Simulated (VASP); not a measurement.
Computed with PBE GGA, VASP's PBE PAW potentials (set 64) (plane waves; VASP 6.6.1).

Input for VASP

### INCAR
```
# general
SYSTEM  = AuZn(110) slab
PREC    = Normal
ENCUT   = 400
LREAL   = .False.
LASPH   = .True.

# electronic loop
EDIFF   = 1E-5
NELM    = 100
NELMIN  = 4
ALGO    = Normal
LMAXMIX = 6

# smearing
ISMEAR  = 1
SIGMA   = 0.1

# functional
GGA     = PE

# ions
IBRION  = 2
NSW     = 50
ISIF    = 2
EDIFFG  = -0.03

# output
LWAVE   = .True.
LCHARG  = .False.

# other
LDIPOL  = .True.
IDIPOL  = 3
DIPOL   = 0.5 0.5 0.5
```

POSCAR:
```
AuZn(110) slab
1
    3.1858868945     0.0000000000     0.0000000000
    0.0000000000     4.5055247361     0.0000000000
    0.0000000000     0.0000000000    26.4347013083
Zn Au
5 5
Direct
  0.5000000000   0.0000000000   0.3295600000
  0.5000000000   0.5000000000   0.4147800000
  0.5000000000   0.0000000000   0.5000000000
  0.5000000000   0.5000000000   0.5852200000
  0.5000000000   0.0000000000   0.6704400000
  0.0000000000   0.5000000000   0.3295600000
  0.0000000000   0.0000000000   0.4147800000
  0.0000000000   0.5000000000   0.5000000000
  0.0000000000   0.0000000000   0.5852200000
  0.0000000000   0.5000000000   0.6704400000
```

### KPOINTS
```
Regular mesh
0
Gamma
9 6 1
```

POTCAR, in this order: Zn Au (PBE.64 set). Program: vasp_std.

Output

**OUTCAR**
```
 ion  position               nearest neighbor table
   1  0.500  0.000  0.330-   6 2.76   6 2.76   6 2.76   6 2.76   7 2.76   7 2.76
   2  0.500  0.500  0.415-   7 2.76   7 2.76   7 2.76   7 2.76   6 2.76   8 2.76   8 2.76   6 2.76
  LATTYP: Found a simple orthorhombic cell.
 ALAT       =     3.1858868945
 B/A-ratio  =     1.4142136508
 C/A-ratio  =     8.2974387301
 Subroutine PRICEL returns:
 Original cell was already a primitive cell.
 Subroutine GETGRP returns: Found  8 space group operations
The static configuration has the point symmetry D_2h.
The dynamic configuration has the point symmetry D_2h.
 Subroutine INISYM returns: Found  8 space group operations
 Subroutine IBZKPT returns following result:
 Found     20 irreducible k-points:

 Following reciprocal coordinates:
            Coordinates               Weight
  0.000000  0.000000  0.000000      1.000000
  0.111111  0.000000  0.000000      2.000000
  0.222222  0.000000  0.000000      2.000000
  0.333333  0.000000  0.000000      2.000000
  0.444444  0.000000  0.000000      2.000000
  0.000000  0.166667  0.000000      2.000000
  0.111111  0.166667  0.000000      4.000000
...
```

**OSZICAR**
```
       N       E                     dE             d eps       ncg     rms          rms(c)
DAV:   1     0.854434651261E+03    0.85443E+03   -0.45662E+04  2800   0.144E+03
DAV:   2     0.657999300923E+02   -0.78863E+03   -0.73882E+03  2941   0.371E+02
DAV:   3    -0.217358415665E+02   -0.87536E+02   -0.84966E+02  3012   0.136E+02
DAV:   4    -0.245042233114E+02   -0.27684E+01   -0.27400E+01  3136   0.263E+01
DAV:   5    -0.245519938016E+02   -0.47770E-01   -0.47735E-01  3749   0.260E+00    0.155E+01
DAV:   6    -0.226089506863E+02    0.19430E+01   -0.70099E+00  3021   0.186E+01    0.107E+01
DAV:   7    -0.225202528584E+02    0.88698E-01   -0.95178E-01  3319   0.150E+01    0.523E+00
DAV:   8    -0.224795191002E+02    0.40734E-01   -0.35508E-01  3568   0.188E+01    0.140E+00
DAV:   9    -0.224687451798E+02    0.10774E-01   -0.13483E-01  3692   0.533E+00    0.361E-01
DAV:  10    -0.224720405450E+02   -0.32954E-02   -0.37846E-02  3070   0.117E+00    0.330E-01
DAV:  11    -0.224720150454E+02    0.25500E-04   -0.96753E-04  3231   0.275E-01    0.289E-01
DAV:  12    -0.224718730063E+02    0.14204E-03   -0.72505E-04  3477   0.487E-01    0.136E-01
DAV:  13    -0.224720781261E+02   -0.20512E-03   -0.80189E-04  3351   0.411E-01    0.650E-02
DAV:  14    -0.224721213202E+02   -0.43194E-04   -0.32754E-04  3067   0.239E-01    0.312E-02
DAV:  15    -0.224721575881E+02   -0.36268E-04   -0.33560E-05  2498   0.652E-02    0.149E-02
DAV:  16    -0.224721953998E+02   -0.37812E-04   -0.10268E-05  1883   0.250E-02    0.822E-03
DAV:  17    -0.224722267394E+02   -0.31340E-04   -0.72456E-06  1883   0.347E-02    0.484E-03
DAV:  18    -0.224722423948E+02   -0.15655E-04   -0.28510E-06  1823   0.261E-02    0.201E-03
DAV:  19    -0.224722713707E+02   -0.28976E-04   -0.45701E-06  1855   0.933E-03    0.231E-03
DAV:  20    -0.224722814327E+02   -0.10062E-04   -0.14404E-06  1880   0.534E-03    0.135E-03
DAV:  21    -0.224722842186E+02   -0.27859E-05   -0.26537E-07  1784   0.610E-03
   1 F= -.22472284E+02 E0= -.22472618E+02  d E =-.224723E+02
       N       E                     dE             d eps       ncg     rms          rms(c)
DAV:   1    -0.224782109999E+02   -0.59296E-02   -0.26174E+00  2770   0.548E+00    0.951E-02
DAV:   2    -0.224805118662E+02   -0.23009E-02   -0.23287E-02  3339   0.766E-01    0.986E-02
DAV:   3    -0.224804722666E+02    0.39600E-04   -0.67275E-04  3045   0.192E-01    0.798E-02
DAV:   4    -0.224804099770E+02    0.62290E-04   -0.79031E-05  3205   0.762E-02    0.563E-02
DAV:   5    -0.224803735495E+02    0.36428E-04   -0.29445E-04  3287   0.112E-01    0.161E-02
DAV:   6    -0.224803729566E+02    0.59289E-06   -0.12563E-05  1770   0.349E-02
   2 F= -.22480373E+02 E0= -.22480646E+02  d E =-.808874E-02
       N       E                     dE             d eps       ncg     rms          rms(c)
DAV:   1    -0.224729106787E+02    0.74629E-02   -0.23611E+01  2760   0.165E+01    0.288E-01
DAV:   2    -0.224936084029E+02   -0.20698E-01   -0.20981E-01  3236   0.234E+00    0.290E-01
DAV:   3    -0.224932642157E+02    0.34419E-03   -0.64784E-03  3074   0.606E-01    0.232E-01
DAV:   4    -0.224927642957E+02    0.49992E-03   -0.67913E-04  3255   0.199E-01    0.170E-01
DAV:   5    -0.224923820603E+02    0.38224E-03   -0.27105E-03  3362   0.333E-01    0.458E-02
DAV:   6    -0.224923747793E+02    0.72810E-05   -0.11864E-04  3128   0.128E-01    0.342E-02
DAV:   7    -0.224923578752E+02    0.16904E-04   -0.43343E-05  2652   0.354E-02    0.163E-02
DAV:   8    -0.224923531816E+02    0.46936E-05   -0.19099E-05  2054   0.339E-02
   3 F= -.22492353E+02 E0= -.22492527E+02  d E =-.200690E-01
       N       E                     dE             d eps       ncg     rms          rms(c)
DAV:   1    -0.224921525535E+02    0.20532E-03   -0.58933E-01  2760   0.259E+00    0.427E-02
DAV:   2    -0.224926633131E+02   -0.51076E-03   -0.51544E-03  3313   0.352E-01    0.452E-02
DAV:   3    -0.224926537314E+02    0.95817E-05   -0.14433E-04  3052   0.839E-02    0.382E-02
DAV:   4    -0.224926403047E+02    0.13427E-04   -0.11827E-05  1727   0.327E-02    0.290E-02
DAV:   5    -0.224926300458E+02    0.10259E-04   -0.10619E-04  2764   0.604E-02    0.906E-03
DAV:   6    -0.224926302288E+02   -0.18302E-06   -0.42373E-06  1549   0.206E-02
   4 F= -.22492630E+02 E0= -.22492797E+02  d E =-.203460E-01
       N       E                     dE             d eps       ncg     rms          rms(c)
DAV:   1    -0.224926092233E+02    0.20822E-04   -0.27208E-02  2770   0.557E-01    0.104E-02
DAV:   2    -0.224926341671E+02   -0.24944E-04   -0.24973E-04  3202   0.784E-02    0.899E-03
DAV:   3    -0.224926339527E+02    0.21446E-06   -0.70608E-06  1543   0.222E-02    0.712E-03
DAV:   4    -0.224926338824E+02    0.70288E-07   -0.14723E-06  1494   0.115E-02
   5 F= -.22492634E+02 E0= -.22492799E+02  d E =-.203497E-01
       N       E                     dE             d eps       ncg     rms          rms(c)
DAV:   1    -0.224928231310E+02   -0.18918E-03   -0.19933E-01  2795   0.161E+00    0.329E-02
DAV:   2    -0.224929389773E+02   -0.11585E-03   -0.12385E-03  3255   0.177E-01    0.319E-02
DAV:   3    -0.224929380009E+02    0.97635E-06   -0.59790E-05  2892   0.666E-02    0.219E-02
DAV:   4    -0.224929352487E+02    0.27523E-05   -0.82404E-06  1573   0.481E-02
   6 F= -.22492935E+02 E0= -.22493103E+02  d E =-.301366E-03
```

**OUTCAR**
```
------------------------ aborting loop because EDIFF is reached ----------------------------------------
  FORCE on cell =-STRESS in cart. coord.  units (eV):
  Direction    XX          YY          ZZ          XY          YZ          ZX
  --------------------------------------------------------------------------------------
  Total       -3.9295607     -5.1378376     -0.4017970      0.0000000      0.0000000      0.0000000
  in kB      -16.5922181    -21.6940590     -1.6965520      0.0000000      0.0000000      0.0000000
  external PRESSURE =     -13.3276097 kB  Pullay stress =       0.0000000 kB
  volume of cell :      379.45
      direct lattice vectors                 reciprocal lattice vectors
     3.185886894  0.000000000  0.000000000     0.313884338  0.000000000  0.000000000
     0.000000000  4.505524736  0.000000000     0.000000000  0.221949730  0.000000000
     0.000000000  0.000000000 26.434701308     0.000000000  0.000000000  0.037829064
 POSITION                                       TOTAL-FORCE (eV/Angst)
 -----------------------------------------------------------------------------------
      1.59294      0.00000      8.67340         0.000000     -0.000000      0.003059
      1.59294      2.25276     10.95136         0.000000     -0.000000     -0.015998
      1.59294      0.00000     13.21735         0.000000     -0.000000      0.000000
      1.59294      2.25276     15.48335         0.000000      0.000000      0.015998
      1.59294      0.00000     17.76130         0.000000      0.000000     -0.003059
      0.00000      2.25276      8.72819         0.000000     -0.000000      0.010242
      3.18589      0.00000     11.01755         0.000000      0.000000     -0.005328
      0.00000      2.25276     13.21735         0.000000     -0.000000      0.000000
      0.00000      0.00000     15.41715        -0.000000     -0.000000      0.005328
      3.18589      2.25276     17.70651        -0.000000     -0.000000     -0.010242
 -----------------------------------------------------------------------------------
    total drift:                                0.000000      0.000000      0.000000
  FREE ENERGIE OF THE ION-ELECTRON SYSTEM (eV)
  ---------------------------------------------------
  free  energy   TOTEN  =       -22.4929352487 eV

  energy  without entropy=      -22.4934373829  energy(sigma->0) =      -22.49310263

 reached required accuracy - stopping structural energy minimisation
```
(Selected blocks of OUTCAR.)

**CONTCAR**
```
AuZn(110) slab
   1.00000000000000
     3.1858868944999998    0.0000000000000000    0.0000000000000000
     0.0000000000000000    4.5055247360999999    0.0000000000000000
     0.0000000000000000    0.0000000000000000   26.4347013082999993
  Zn              Au
     5     5
Direct
     0.5000000000000000    0.0000000000000000    0.3281066314255919
     0.5000000000000000    0.5000000000000000    0.4142795312568247
     0.5000000000000000    0.0000000000000000    0.5000000000000000
     0.5000000000000000    0.5000000000000000    0.5857204687431753
     0.5000000000000000    0.0000000000000000    0.6718933685744081
     0.0000000000000000    0.5000000000000000    0.3301793067613080
     1.0000000000000000    0.0000000000000000    0.4167835843425651
     0.0000000000000000    0.5000000000000000    0.5000000000000000
     0.0000000000000000    0.0000000000000000    0.5832164156574351
     1.0000000000000000    0.5000000000000000    0.6698206932386922
```

The cell is a thin slab with vacuum, built from AuZn (CsCl type): (110) face.
